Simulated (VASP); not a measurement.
# InH₂BrO: screened Coulomb integrals of an active space by constrained RPA

InH₂BrO, molecule in box, 5 atoms in the cell. PBE, constrained RPA for the effective Coulomb interaction; PAW potentials O_GW, In_d_GW, Br_GW, H_GW (PBE set).

Room added around the molecule (Å): 8; Target states: HOMO-1 to LUMO+1; Empty bands asked for: 398; Cutoff of the response function (eV): 80.

## Input

INCAR.step1:
```
ALGO = Normal ; EDIFF = 1E-7
ENCUT = 420 ; GGA = PE
ISMEAR = -1 ; LASPH = T
LCHARG = F ; LWAVE = T
NELM = 150 ; PREC = Accurate
SIGMA = 0.02
```

INCAR.step2, as INCAR.step1 but for:
```
- NELM = 150
+ LOPTICS = T
+ NBANDS = 412
+ NELM = 40
+ NELMIN = 12
```

INCAR.step3:
```
SYSTEM = InH2BrO
ENCUT = 420 ; PREC = Accurate
ISMEAR = -1 ; SIGMA = 0.02
LASPH = .TRUE. ; GGA = PE
ALGO = CRPA ; NBANDS = 412
ENCUTGW = 80 ; PRECFOCK = Fast
LOCALIZED_BASIS = BLOCH ; LWAVE = .FALSE.
LCHARG = .FALSE. ; NCRPA_BANDS = 13 14 15 16
NTARGET_STATES = 13 14 15 16
```

KPOINTS:
```
k-points
0
Gamma
  1 1 1
```

POSCAR:
```
InH2BrO
1.0
   11.6300000000      0.0000000000      0.0000000000
    0.0000000000     11.3900000000      0.0000000000
    0.0000000000      0.0000000000     10.0000000000
O In Br H
1 1 1 2
Direct
    0.3921453200      0.4471027200      0.4413050000
    0.5432459100      0.5090693600      0.4966250000
    0.6560834100      0.3512379200      0.5999650000
    0.3439165900      0.5051799900      0.4000350000
    0.5923860700      0.6487620800      0.4782950000
```

Commands (each step's output is kept before the next begins):
```
cat potpaw_PBE.64/O_GW/POTCAR potpaw_PBE.64/In_d_GW/POTCAR potpaw_PBE.64/Br_GW/POTCAR potpaw_PBE.64/H_GW/POTCAR > POTCAR
cp INCAR.step1 INCAR
mpirun -np 4 vasp_std > vasp.out
cp INCAR.step2 INCAR
mpirun -np 4 vasp_std > vasp.out
cp INCAR.step3 INCAR
mpirun -np 4 vasp_std > vasp.out
```

## Result

- Screened Coulomb integral, mean over all pairs of target states (eV): 5.85
- Bare Coulomb integral, mean over all pairs (eV): 6.99
- Screened exchange between different states, mean (eV): 0.24
- Bare exchange between different states, mean (eV): 0.38

Target levels:

| Band | Energy (eV) | Occupation |
|---|---|---|
| 13 | -6.63 | 1.00 |
| 14 | -6.50 | 1.00 |
| 15 | -2.00 | 0.00 |
| 16 | -1.86 | 0.00 |

Screened density-density integrals (eV):

| Band | 13 | 14 | 15 | 16 |
|---|---|---|---|---|
| 13 | 7.04 | 6.33 | 5.51 | 5.38 |
| 14 | 6.33 | 7.71 | 5.44 | 5.13 |
| 15 | 5.51 | 5.44 | 5.80 | 5.65 |
| 16 | 5.38 | 5.13 | 5.65 | 6.24 |

Screened exchange integrals (eV):

| Band | 13 | 14 | 15 | 16 |
|---|---|---|---|---|
| 13 | 7.04 | 0.32 | 0.12 | 0.29 |
| 14 | 0.32 | 7.71 | 0.20 | 0.04 |
| 15 | 0.12 | 0.20 | 5.80 | 0.44 |
| 16 | 0.29 | 0.04 | 0.44 | 6.24 |

Bare density-density integrals (eV):

| Band | 13 | 14 | 15 | 16 |
|---|---|---|---|---|
| 13 | 9.59 | 8.34 | 6.34 | 5.91 |
| 14 | 8.34 | 10.41 | 6.16 | 5.54 |
| 15 | 6.34 | 6.16 | 6.80 | 6.56 |
| 16 | 5.91 | 5.54 | 6.56 | 7.41 |

VASP 6.6.1 took 156 s on 4 cores (AMD EPYC 9R45 (Zen 5)), a shared host.
